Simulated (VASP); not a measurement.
Here is the system:

```yaml
crystal:
  lattice:
    - [1.86652, -3.23290, 0.00000]
    - [1.86652, 3.23290, 0.00000]
    - [0.00000, 0.00000, 5.55364]
  atoms:
    - { symbol: Mn, position: [0.00000, 0.00000, 0.50000], spin: 3.2 }
    - { symbol: Mn, position: [0.00000, 0.00000, 0.00000], spin: 3.2 }
    - { symbol: As, position: [0.33333, 0.66667, 0.25000], spin: -0.1 }
    - { symbol: As, position: [0.66667, 0.33333, 0.75000], spin: -0.1 }
```

Calculation: revPBE GGA, VASP's PBE PAW potentials (set 64) (plane waves; VASP). Numerical set-up: 520 eV cut-off, 11×11×6 Γ-centred mesh, tetrahedra with Blöchl corrections, potentials Mn_pv As.

Problem. What does the run give for the cell moment, energy per atom (σ→0), band gap (on the k-mesh) with the smallest direct gap where there is one?

Solution. 
```
Quantity                                                    Result
------------------------  ----------------------------------------
band gap (on the k-mesh)  none (metal, semimetal or under 0.01 eV)
cell moment                                                6.27 μB
energy per atom (σ→0)                               -6739 meV/atom
```

Problem. Give the moment on each site (PAW-sphere projection).

Solution. 
```tsv
site	moment (μB)
Mn1	3.20
Mn2	3.20
As3	-0.13
As4	-0.13
```

Only differences to runs with the same potentials and settings are physical.

The compound is MnAs in the NiAs type structure. It was relaxed first.
